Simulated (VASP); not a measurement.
VASP runs on SrF2 (fluorite) share one base input (PBE GGA, plane waves, VASP's PBE PAW potentials (set 64)) and change the settings named in each case.

INCAR:
```
SYSTEM = SrF2
PREC = Accurate; ENCUT = 520; LREAL = .FALSE.
LASPH = .TRUE.
EDIFF = 1E-6; NELM = 100; ALGO = Normal
LMAXMIX = 4
ISMEAR = 0; SIGMA = 0.05
GGA = PE
ISIF = 2
LWAVE = .FALSE.; LCHARG = .FALSE.
```

KPOINTS:
```
Automatic mesh
0
Gamma
6 6 6
0 0 0
```

### POSCAR
```
SrF2
1
    0.0000000000     2.9000000000     2.9000000000
    2.9000000000     0.0000000000     2.9000000000
    2.9000000000     2.9000000000     0.0000000000
Sr F
1 2
Direct
  0.0000000000   0.0000000000   0.0000000000
  0.2500000000   0.2500000000   0.2500000000
  0.7500000000   0.7500000000   0.7500000000
```

POTCAR, in this order: Sr_sv F (PBE.64 set). Program: vasp_std.

```csv
change,E(σ→0) (eV/atom),pressure (GPa)
base run,-5.6860,2.35
"ENCUT = 800, POTCAR Sr_sv F_h (PBE.64 set)",-5.6896,…
POTCAR Sr_sv F_s (PBE.64 set),-5.6858,2.36
ENCUT = 800,-5.6897,…
```

Problem. Complete the blanks.

Solution. 
- ENCUT = 800, pressure (GPa): 2.42
- ENCUT = 800, POTCAR Sr_sv F_h (PBE.64 set), pressure (GPa): -1.52. This is an artefact of the basis: the hard F_h potential needs a higher cutoff than 800 eV for its stress, and the missing plane waves add a negative Pulay stress. It doesn't mean that the crystal wants to shrink.

Energies of different potentials or functionals have different zeros.

Left out are runs that ran out of time, are held back, or changed the cell or the kind of run, fixed moments of cells without a moment, rows past the twelfth, gaps on odd meshes, pressures of charged cells and columns that move by less than the noise.

The compound is SrF2 in the fluorite structure. The cell was not relaxed at this level.
